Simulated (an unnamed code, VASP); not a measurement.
**One calculation of Al20HF, two programs**

```
Al F H
1.0
     8.10000    0.00000    0.00000
     0.00000    5.72757    0.00000
     0.00000    0.00000   16.72756
Al F H
20 1 1
Direct
  0.00000 0.00000 0.05978
  0.50000 0.00000 0.05978
  0.00000 0.50000 0.05978
  0.50000 0.50000 0.05978
  0.25000 0.25000 0.14538
  0.75000 0.25000 0.14538
  0.25000 0.75000 0.14538
  0.75000 0.75000 0.14538
  0.99975 0.00001 0.22415
  0.49960 0.00000 0.22437
  0.99920 0.50001 0.22401
  0.49879 0.50000 0.22372
  0.24779 0.24996 0.30978
  0.74836 0.24989 0.30913
  0.24779 0.75007 0.30976
  0.74835 0.75013 0.30913
  0.99545 0.00003 0.38673
  0.49510 0.00002 0.38566
  0.99838 0.50004 0.38479
  0.49882 0.50003 0.38510
  0.82830 0.00068 0.51589
  0.72288 0.00125 0.48962
```

Alike in both runs: functional PBE; dispersion D3(BJ); k mesh 3 × 4 × 1; occupations gaussian, width 0.15 eV; no spin polarisation.

The unnamed code relaxed the structure, and its values are those at the end. VASP's run is a single point on that final structure, the one shown.

|  | VASP | unnamed code |
| --- | --- | --- |
| version | VASP 6.6.1 | unnamed code |
| potentials or method | VASP PAW PBE potentials, release 64 (Al, F, H) | scalar-relativistic, plane waves, PAW |
| plane-wave cutoff (eV) | 520 | 420 |
| valence electrons in the cell | 68 | 68 |

```csv
,VASP,unnamed code,unnamed code less VASP
rms of the force components (eV/Å),0.107,0.097,-0.0093
dispersion energy (meV/atom),-216.3,-216.3,-0.03
```

With one functional, cell and mesh, what is left measures potentials, basis and numerics. The unnamed code warned: «xc_potential_rough_in_thin_density».

Time and hardware:

- unnamed code: 91 s of wall time on 2 threads of an AMD EPYC 9R45 (Zen 5), started by `dft run input.yaml --threads 2 --pin off --max-ram 5120MiB --backend cpu --events-out ev --progress --plain --runs-dir out`.

Each run was timed once on a host shared with other jobs, which can slow it. The unnamed code's time covers its whole relaxation, of 18 steps. The unnamed code was a development build. These times show the scale of the cost.
